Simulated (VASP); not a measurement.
Method: optB88-vdW, VASP's PBE PAW potentials (set 64) (plane waves; VASP).

The input files of a VASP run:

INCAR:
```
SYSTEM = GaN
PREC = Accurate
ENCUT = 520
EDIFF = 1E-7
NELM = 100
ALGO = Normal
LREAL = .FALSE.
LASPH = .TRUE.
ISMEAR = 0
SIGMA = 0.05
GGA = BO
PARAM1 = 0.1833333333
PARAM2 = 0.22
LUSE_VDW = .TRUE.
AGGAC = 0.0
LMAXMIX = 4
LWAVE = .FALSE.
LCHARG = .FALSE.
ISIF = 4
IBRION = 2
NSW = 30
EDIFFG = -0.01
```

### KPOINTS
```
Automatic mesh
0
Gamma
8 8 4
0 0 0
```

File POSCAR:
```
GaN
1.0
  1.6061609507  -2.7819523328   0.0000000000
  1.6061609507   2.7819523328   0.0000000000
  0.0000000000   0.0000000000   5.2329037651
Ga N
2 2
Cart
  1.6061609507  -0.9273192989   2.6171875477
  1.6061609507   0.9273192989   0.0007356652
  1.6061609507  -0.9273192989   4.5885209368
  1.6061609507   0.9273192989   1.9720690543
```

POTCAR, in this order: Ga_d N (PBE.64 set). Program: vasp_std.

The run wrote:

### OUTCAR
```
 ion  position               nearest neighbor table
   1  0.667  0.333  0.500-   4 1.96   4 1.96   4 1.96   3 1.97
   2  0.333  0.667  0.000-   3 1.96   3 1.96   3 1.96   4 1.97
   3  0.667  0.333  0.877-   2 1.96   2 1.96   2 1.96   1 1.97
   4  0.333  0.667  0.377-   1 1.96   1 1.96   1 1.96   2 1.97
  LATTYP: Found a hexagonal cell.
 ALAT       =     3.2123218677
 C/A-ratio  =     1.6290097881
 Subroutine PRICEL returns:
 Original cell was already a primitive cell.
 Subroutine GETGRP returns: Found 12 space group operations
The static configuration has the point symmetry C_3v.
 The point group associated with its full space group is C_6v.
The dynamic configuration has the point symmetry C_3v.
 Subroutine INISYM returns: Found 12 space group operations
 Subroutine IBZKPT returns following result:
 Found     30 irreducible k-points:

 Following reciprocal coordinates:
            Coordinates               Weight
  0.000000  0.000000  0.000000      1.000000
  0.125000  0.000000  0.000000      6.000000
  0.250000  0.000000  0.000000      6.000000
  0.375000  0.000000  0.000000      6.000000
  0.500000  0.000000  0.000000      3.000000
  0.125000  0.125000  0.000000      6.000000
  0.250000  0.125000  0.000000     12.000000
  0.375000  0.125000  0.000000     12.000000
  0.250000  0.250000  0.000000      6.000000
  0.375000  0.250000  0.000000      6.000000
  0.000000  0.000000  0.250000      2.000000
  0.125000  0.000000  0.250000     12.000000
  0.250000  0.000000  0.250000     12.000000
  0.375000  0.000000  0.250000     12.000000
  0.500000  0.000000  0.250000      6.000000
  0.125000  0.125000  0.250000     12.000000
  0.250000  0.125000  0.250000     24.000000
  0.375000  0.125000  0.250000     24.000000
  0.250000  0.250000  0.250000     12.000000
  0.375000  0.250000  0.250000     12.000000
  0.000000  0.000000  0.500000      1.000000
  0.125000  0.000000  0.500000      6.000000
  0.250000  0.000000  0.500000      6.000000
  0.375000  0.000000  0.500000      6.000000
  0.500000  0.000000  0.500000      3.000000
  0.125000  0.125000  0.500000      6.000000
  0.250000  0.125000  0.500000     12.000000
  0.375000  0.125000  0.500000     12.000000
  0.250000  0.250000  0.500000      6.000000
  0.375000  0.250000  0.500000      6.000000
   k-points           NKPTS =     30   k-points in BZ     NKDIM =     30   number of bands    NBANDS=     22
   number of dos      NEDOS =    301   number of ions     NIONS =      4
   total plane-waves  NPLWV =  23040
   dimension x,y,z NGX =    24 NGY =   24 NGZ =   40
   dimension x,y,z NGXF=    48 NGYF=   48 NGZF=   80
   ions per type =               2   2
   PREC   = accura    normal or accurate (medium, high low for compatibility)
   ISTART =      0    job   : 0-new  1-cont  2-samecut
   ICHARG =      2    charge: 1-file 2-atom 10-const
   ISPIN  =      1    spin polarized calculation?
   LNONCOLLINEAR =      F non collinear calculations
   LSORBIT =      F    spin-orbit coupling
   INIWAV =      1    electr: 0-lowe 1-rand  2-diag
   ENCUT  =  520.0 eV  38.22 Ry    6.18 a.u.   5.97  5.97  9.73*2*pi/ulx,y,z
   NELM   =    100;   NELMIN=  2; NELMDL= -5     # of ELM steps
   EDIFF  = 0.1E-06   stopping-criterion for ELM
   LREAL  =      F    real-space projection
   NLSPLINE    = F    spline interpolate recip. space projectors
   LMAXMIX     =    4 max onsite mixed and CHGCAR
   VOSKOWN=      0    Vosko Wilk Nusair interpolation
   EDIFFG = -.1E-01   stopping-criterion for IOM
   NSW    =     30    number of steps for IOM
   NBLOCK =      1;   KBLOCK =     30    inner block; outer block
   IBRION =      2    ionic relax: 0-MD 1-quasi-New 2-CG
   NFREE  =      1    steps in history (QN), initial steepest desc. (CG)
...
```

File OSZICAR:
```
       N       E                     dE             d eps       ncg     rms          rms(c)
DAV:   1     0.289767345566E+03    0.28977E+03   -0.18509E+04  1374   0.306E+03
DAV:   2     0.163872870689E+02   -0.27338E+03   -0.26326E+03  1490   0.528E+02
DAV:   3    -0.179117138393E+02   -0.34299E+02   -0.33676E+02  1532   0.155E+02
DAV:   4    -0.192187475716E+02   -0.13070E+01   -0.13037E+01  1854   0.323E+01
DAV:   5    -0.192385432188E+02   -0.19796E-01   -0.19790E-01  1530   0.360E+00    0.114E+01
DAV:   6    -0.148084394134E+02    0.44301E+01   -0.17217E+01  2356   0.575E+01    0.306E+00
DAV:   7    -0.149305228361E+02   -0.12208E+00   -0.18087E+00  1428   0.118E+01    0.266E+00
DAV:   8    -0.149210244982E+02    0.94983E-02   -0.30416E-01  2242   0.810E+00    0.857E-01
DAV:   9    -0.148991201559E+02    0.21904E-01   -0.11815E-01  2352   0.556E+00    0.372E-01
DAV:  10    -0.149001451010E+02   -0.10249E-02   -0.60448E-03  1492   0.823E-01    0.163E-01
DAV:  11    -0.148999048139E+02    0.24029E-03   -0.17010E-03  1978   0.786E-01    0.308E-02
DAV:  12    -0.148999174940E+02   -0.12680E-04   -0.21998E-04  1440   0.109E-01    0.133E-02
DAV:  13    -0.148999167500E+02    0.74396E-06   -0.31132E-05  1906   0.130E-01    0.971E-03
DAV:  14    -0.148999163742E+02    0.37587E-06   -0.60899E-06  2318   0.513E-02    0.525E-04
DAV:  15    -0.148999163687E+02    0.54797E-08   -0.75944E-07  1914   0.889E-03
   1 F= -.14899916E+02 E0= -.14899916E+02  d E =-.148999E+02
       N       E                     dE             d eps       ncg     rms          rms(c)
DAV:   1    -0.149001625705E+02   -0.24620E-03   -0.91110E-03  1502   0.800E-01    0.864E-02
DAV:   2    -0.149000432410E+02    0.11933E-03   -0.36509E-04  1798   0.300E-01    0.515E-02
DAV:   3    -0.148999705279E+02    0.72713E-04   -0.11302E-04  1834   0.168E-01    0.430E-03
DAV:   4    -0.148999737310E+02   -0.32032E-05   -0.34710E-05  1356   0.628E-02    0.276E-03
DAV:   5    -0.148999736128E+02    0.11829E-06   -0.11352E-06  1870   0.103E-02    0.131E-03
DAV:   6    -0.148999736190E+02   -0.62864E-08   -0.14299E-07   920   0.487E-03
   2 F= -.14899974E+02 E0= -.14899974E+02  d E =-.572504E-04
```

### OUTCAR
```
------------------------ aborting loop because EDIFF is reached ----------------------------------------
  FORCE on cell =-STRESS in cart. coord.  units (eV):
  Direction    XX          YY          ZZ          XY          YZ          ZX
  --------------------------------------------------------------------------------------
  Total       -0.0022815     -0.0022815      0.0043353      0.0000000      0.0000000      0.0000000
  in kB       -0.0781658     -0.0781658      0.1485326      0.0000000      0.0000000      0.0000000
  external PRESSURE =      -0.0025997 kB  Pullay stress =       0.0000000 kB
  volume of cell :       46.76
      direct lattice vectors                 reciprocal lattice vectors
     1.605586838 -2.780957941  0.000000000     0.311412618 -0.179794161  0.000000000
     1.605586838  2.780957941  0.000000000     0.311412618  0.179794161  0.000000000
     0.000000000  0.000000000  5.236646712     0.000000000  0.000000000  0.190961899
  FREE ENERGIE OF THE ION-ELECTRON SYSTEM (eV)
  ---------------------------------------------------
  free  energy   TOTEN  =       -14.8999736190 eV

  energy  without entropy=      -14.8999736190  energy(sigma->0) =      -14.89997362

 reached required accuracy - stopping structural energy minimisation
```
(Selected blocks of OUTCAR.)

File CONTCAR:
```
GaN
   1.00000000000000
     1.6055868381256677   -2.7809579406895470    0.0000000000000000
     1.6055868381256677    2.7809579406895470    0.0000000000000000
     0.0000000000000000    0.0000000000000000    5.2366467117496551
  Ga              N
     2     2
Direct
     0.6666669999999968    0.3333330000000032    0.5002474817796173
     0.3333330000000032    0.6666669999999968    0.0002474817796173
     0.6666669999999968    0.3333330000000032    0.8767525182203851
     0.3333330000000032    0.6666669999999968    0.3767525182203851
```

The compound is GaN in the wurtzite structure. This run relaxes it. Symmetry was kept, so distortions that lower it aren't found.
